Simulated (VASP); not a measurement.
A cell of SnO (litharge) near equilibrium:

```
SnO
1.0
    3.86779     0.00000     0.00000
    0.00000     3.86779     0.00000
    0.00000     0.00000     5.05264
Sn O
2 2
Cartesian
  1.93390   0.00000   3.88964
  3.86779   1.93390   1.16300
  1.93390   1.93390   5.05264
  0.00000   3.86779   5.05264
```

Computed with PBE GGA, VASP's PBE PAW potentials (set 64) (plane waves; VASP).

Without a dispersion term in the relaxation, distances and binding between the weakly bound layers, chains or molecules are unreliable, and so is what depends on them. Unless said otherwise, spin-orbit coupling is left out, though it shifts the bands of the heavy elements here.

```tsv
run	ΔE (meV/atom)	σxx	σyy	σzz	largest shear component, with its sign (GPa)	largest force (eV/Å)	gap (eV)
as it is	0.0	-0.04	-0.04	-0.08	0.00	0.000	0.46
after one change	2.9	0.22	-0.03	0.03	-0.84	0.314	0.46
```
Stress is in GPa, positive when the cell is compressed; gaps are those on the k-mesh, and 0.00 means metallic.

### Question
What was changed between the two runs?
A. uniaxial strain of -0.5 % along x
B. uniaxial strain of +3.0 % along y with the ions relaxed
C. atom 1 (Sn) moved by -0.075 Å along x
D. isotropic strain of +0.5 %

### Answer
C, atom 1 (Sn) moved by -0.075 Å along x

The compound is SnO in the litharge structure.
